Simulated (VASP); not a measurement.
Set up this calculation in VASP 6.6.1, as the native input.

```
Task                   : single point
Functional             : r2SCAN
Potentials or basis    : VASP PAW PBE potentials, release 64 (K_sv, Al, Te)
Cutoff                 : 520 eV
k mesh                 : 5 × 5 × 5
Occupations            : fermi-dirac, width 0.05 eV
Spin                   : no spin polarisation
Dipole correction      : no
Further INCAR settings : ALGO = Normal; EDIFF = 1e-06; NBANDS = 23
```

Crystal: KAlTe3.

```
K Al Te
1.0
     5.48941    0.00000    0.00000
     0.00000    5.48941    0.00000
     0.00000    0.00000    5.48941
K Al Te
1 1 3
Direct
  0.00000 0.00000 0.00000
  0.50000 0.50000 0.50000
  0.50000 0.50000 0.00000
  0.00000 0.50000 0.50000
  0.50000 0.00000 0.50000
```

These files were run (other wordings do the same):

POSCAR

```
KAlTe3
1.0
    5.4894071613      0.0000000000      0.0000000000
    0.0000000000      5.4894071613      0.0000000000
    0.0000000000      0.0000000000      5.4894071613
K Al Te
1 1 3
Direct
    0.0000000000      0.0000000000      0.0000000000
    0.5000000000      0.5000000000      0.5000000000
    0.5000000000      0.5000000000      0.0000000000
    0.0000000000      0.5000000000      0.5000000000
    0.5000000000      0.0000000000      0.5000000000
```

INCAR.step1

```
PREC = Accurate
ENCUT = 520
ISMEAR = -1
SIGMA = 0.05
LREAL = False
LASPH = True
NELM = 60
NBANDS = 23
GGA = PE
ALGO = Normal
EDIFF = 1E-4
LWAVE = True
LCHARG = False
```

INCAR.step2

```
PREC = Accurate
ENCUT = 520
EDIFF = 1E-6
ISMEAR = -1
SIGMA = 0.05
LREAL = False
LASPH = True
NELM = 60
ALGO = Normal
ISIF = 2
LWAVE = False
LCHARG = False
METAGGA = R2SCAN
LMIXTAU = True
NBANDS = 23
ISTART = 1
```

KPOINTS

```
Automatic mesh
0
Gamma
  5 5 5
```

Potentials or basis: VASP PAW PBE potentials, release 64 (K_sv, Al, Te).

Launch:

```console
$ cat potpaw_PBE.64/K_sv/POTCAR potpaw_PBE.64/Al/POTCAR potpaw_PBE.64/Te/POTCAR > POTCAR
$ cp INCAR.step1 INCAR
$ mpirun -np 1 vasp_std > vasp.out
$ cp INCAR.step2 INCAR
$ mpirun -np 1 vasp_std > vasp.out
```

Results of the run:

- Pressure: 0.0 GPa
- Band gap on the k mesh: zero (band 15 reaches 4.19 eV, above the bottom of band 16 at 3.23 eV)

Caveat: the PAW data sets were made with another functional, which shifts forces and pressure a little; spin-orbit coupling is left out, which moves the levels of the heavy elements.

It took 2.3 min on 1 thread of Intel(R) Xeon(R) Platinum 8259CL CPU @ 2.50GHz (Skylake/Cascade Lake) (shared host), peak memory 0.3 GiB.
